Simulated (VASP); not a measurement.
Level of theory: vdW-DF2, VASP's PBE PAW potentials (set 64) (plane waves; VASP 6.6.1).

The input files of a VASP run:

**INCAR**
```
# general
SYSTEM  =MgB2
PREC    =Accurate
ENCUT   =520
LREAL   =.FALSE.
LASPH   =.TRUE.
ICHARG  =11

# electronic loop
EDIFF   =1E-7
NELM    =100
ALGO    =Normal

# smearing
ISMEAR  =0
SIGMA   =0.05

# functional
GGA     =ML
LUSE_VDW=.TRUE.
AGGAC   =0.0
ZAB_VDW =-1.8867

# output
LWAVE   =.FALSE.
LCHARG  =.FALSE.
LORBIT  =11
```

File KPOINTS:
```
k-points along high-symmetry lines
10
Line-mode
Reciprocal
  0.000000   0.000000   0.000000 ! GAMMA
  0.000000   0.500000   0.000000 ! M

  0.000000   0.500000   0.000000 ! M
 -0.333333   0.666667   0.000000 ! K

 -0.333333   0.666667   0.000000 ! K
  0.000000   0.000000   0.000000 ! GAMMA

  0.000000   0.000000   0.000000 ! GAMMA
  0.000000   0.000000   0.500000 ! A

  0.000000   0.000000   0.500000 ! A
  0.000000   0.500000   0.500000 ! L

  0.000000   0.500000   0.500000 ! L
 -0.333333   0.666667   0.500000 ! H

 -0.333333   0.666667   0.500000 ! H
  0.000000   0.000000   0.500000 ! A

  0.000000   0.500000   0.500000 ! L
  0.000000   0.500000   0.000000 ! M

 -0.333333   0.666667   0.500000 ! H
 -0.333333   0.666667   0.000000 ! K
```

**POSCAR**
```
MgB2
1
    1.5438880431    -2.6740920355     0.0000000000
    1.5438880431     2.6740920355     0.0000000000
    0.0000000000     0.0000000000     3.5156807550
Mg B
1 2
Direct
  0.0000000000   0.0000000000   0.0000000000
  0.3333330000   0.6666670000   0.5000000000
  0.6666670000   0.3333330000   0.5000000000
```

POTCAR, in this order: Mg B (PBE.64 set). Program: vasp_std. Read from the step before: CHGCAR.

Output

File OUTCAR:
```
 ion  position               nearest neighbor table
   1  0.000  0.000  0.000-   2 2.50   3 2.50   2 2.50   3 2.50   3 2.50   3 2.50   2 2.50   2 2.50
                             3 2.50   3 2.50   2 2.50   2 2.50
   2  0.333  0.667  0.500-   3 1.78   3 1.78   3 1.78   1 2.50   1 2.50   1 2.50   1 2.50   1 2.50
                             1 2.50
   3  0.667  0.333  0.500-   2 1.78   2 1.78   2 1.78   1 2.50   1 2.50   1 2.50   1 2.50   1 2.50
                             1 2.50
  LATTYP: Found a hexagonal cell.
 ALAT       =     3.0877756564
 C/A-ratio  =     1.1385803719
 Subroutine PRICEL returns:
 Original cell was already a primitive cell.
 Subroutine GETGRP returns: Found 24 space group operations
The static configuration has the point symmetry D_6h.
The dynamic configuration has the point symmetry D_6h.
 Subroutine INISYM returns: Found 24 space group operations
   k-points           NKPTS =     90   k-points in BZ     NKDIM =     90   number of bands    NBANDS=      8
   number of dos      NEDOS =    301   number of ions     NIONS =      3
   total plane-waves  NPLWV =  16128
   dimension x,y,z NGX =    24 NGY =   24 NGZ =   28
   dimension x,y,z NGXF=    48 NGYF=   48 NGZF=   56
   ions per type =               1   2
   PREC   = accura    normal or accurate (medium, high low for compatibility)
   ISTART =      0    job   : 0-new  1-cont  2-samecut
   ICHARG =     11    charge: 1-file 2-atom 10-const
   ISPIN  =      1    spin polarized calculation?
   LNONCOLLINEAR =      F non collinear calculations
   LSORBIT =      F    spin-orbit coupling
   INIWAV =      1    electr: 0-lowe 1-rand  2-diag
   ENCUT  =  520.0 eV  38.22 Ry    6.18 a.u.   5.74  5.74  6.54*2*pi/ulx,y,z
   NELM   =    100;   NELMIN=  2; NELMDL= -5     # of ELM steps
   EDIFF  = 0.1E-06   stopping-criterion for ELM
   LREAL  =      F    real-space projection
   NLSPLINE    = F    spline interpolate recip. space projectors
   LMAXMIX     =    2 max onsite mixed and CHGCAR
   VOSKOWN=      0    Vosko Wilk Nusair interpolation
   EDIFFG = 0.1E-05   stopping-criterion for IOM
   NSW    =      0    number of steps for IOM
   NBLOCK =      1;   KBLOCK =      1    inner block; outer block
   IBRION =     -1    ionic relax: 0-MD 1-quasi-New 2-CG
   NFREE  =      0    steps in history (QN), initial steepest desc. (CG)
   ISIF   =      2    stress and relaxation
   ISYM   =      2    0-nonsym 1-usesym 2-fastsym
   TEIN   =    0.0    initial temperature
   TEBEG  =    0.0;   TEEND  =   0.0 temperature during run
   SMASS  =  -3.00    Nose mass-parameter (am)
   PSTRESS=    0.0 pullay stress
   NELECT =       8.0000    total number of electrons
   EFERMI =   0.00;   METHOD = LEGACY
   ISMEAR =     0;   SIGMA  =   0.05  broadening in eV -4-tet -1-fermi 0-gaus
   IALGO  =     38    algorithm
   LDIAG  =      T    sub-space diagonalisation (order eigenvalues)
   IMIX   =      4    mixing-type and parameters
     AMIX     =   0.40;   BMIX     =  1.00
     AMIX_MAG =   1.60;   BMIX_MAG =  1.00
     AMIN     =   0.10
   GGA     = ML    functional components
   VOSKOWN =     0    Vosko Wilk Nusair interpolation
   LHFCALC =     F    Hartree Fock is set to
   LHFONE  =     F    Hartree Fock one center treatment
   AEXX    =    0.0000 exact exchange contribution
   LUSE_VDW   =     T    switch on vdW DFT
   IVDW    =     0    specifies the selected vdW correction
   LEPSILON=     F    determine dielectric tensor
   LRPA    =     F    only Hartree local field effects (RPA)
  energy-cutoff  :      520.00
  volume of cell :       29.03
      direct lattice vectors                 reciprocal lattice vectors
     1.543888043 -2.674092036  0.000000000     0.323857680 -0.186979354  0.000000000
     1.543888043  2.674092036  0.000000000     0.323857680  0.186979354  0.000000000
     0.000000000  0.000000000  3.515680755     0.000000000  0.000000000  0.284439933
 k-point     1 :   0.0000 0.0000 0.0000  plane waves:     781
 k-point     2 :   0.0000 0.0556 0.0000  plane waves:     788
 k-point     3 :   0.0000 0.1111 0.0000  plane waves:     786
 k-point     4 :   0.0000 0.1667 0.0000  plane waves:     786
...
```

File OSZICAR:
```
       N       E                     dE             d eps       ncg     rms          rms(c)
DAV:   1     0.117757572470E+02    0.11776E+02   -0.38950E+03  1480   0.835E+02
DAV:   2    -0.100603675981E+02   -0.21836E+02   -0.20630E+02  2112   0.102E+02
DAV:   3    -0.103651614643E+02   -0.30479E+00   -0.29690E+00  1824   0.146E+01
DAV:   4    -0.103658064276E+02   -0.64496E-03   -0.64489E-03  2112   0.608E-01
DAV:   5    -0.103658081573E+02   -0.17296E-05   -0.17301E-05  1928   0.197E-02
DAV:   6    -0.103658081680E+02   -0.10712E-07   -0.10030E-07  2144   0.107E-03
   1 F= -.10365808E+02 E0= -.10364991E+02  d E =-.163346E-02
```

### OUTCAR
```
 val. band max:        5.7349426825   @ k =  -0.0370   0.0741   0.5000

 cond. band min:       5.7562023135   @ k =   0.0000   0.0000   0.2778



 k-point     1 :       0.0000    0.0000    0.0000
  band No.  band energies     occupation
      1      -6.9547      2.00000
      2       2.4477      2.00000
      3       5.5519      2.00000
      4       5.5520      2.00000
      5       7.2010      0.00000
      6      11.6918      0.00000
      7      11.6919      0.00000
      8      13.3859      0.00000

 k-point     2 :       0.0000    0.0556    0.0000
  band No.  band energies     occupation
      1      -6.9018      2.00000
      2       2.4994      2.00000
      3       5.2819      2.00000
      4       5.4272      2.00000
      5       7.2499      0.00000
      6      11.6687      0.00000
      7      11.9229      0.00000
      8      13.5007      0.00000

 k-point     3 :       0.0000    0.1111    0.0000
  band No.  band energies     occupation
      1      -6.7431      2.00000
      2       2.6539      2.00000
      3       4.5683      2.00000
      4       5.1051      2.00000
      5       7.3995      0.00000
      6      11.5235      0.00000
      7      12.5616      0.00000
      8      13.8543      0.00000

 k-point     4 :       0.0000    0.1667    0.0000
  band No.  band energies     occupation
      1      -6.4797      2.00000
      2       2.9096      2.00000
      3       3.5946      2.00000
      4       4.6878      2.00000
      5       7.6493      0.00000
      6      11.2451      0.00000
      7      13.4984      0.00000
      8      13.5382      0.00000

 k-point     5 :       0.0000    0.2222    0.0000
  band No.  band energies     occupation
      1      -6.1131      2.00000
      2       2.5031      2.00000
      3       3.2629      2.00000
      4       4.2585      2.00000
      5       7.9906      0.00000
      6      10.9215      0.00000
      7      12.5700      0.00000
      8      14.6268      0.00000
...
```

The density is held fixed in this step, so its total energy and stress have no physical meaning. The occupations and the two band edges follow from a Fermi level found on the k-points of the path alone, not on a full mesh, so they aren't to be trusted near that level. MgB2 is a metal: the small distance between the two printed edges comes from the discrete k-points and isn't a band gap. Its boron σ bands are partly empty around Γ, though they are printed as full there.

The compound is MgB2 in the AlB2 type structure. It was relaxed first.
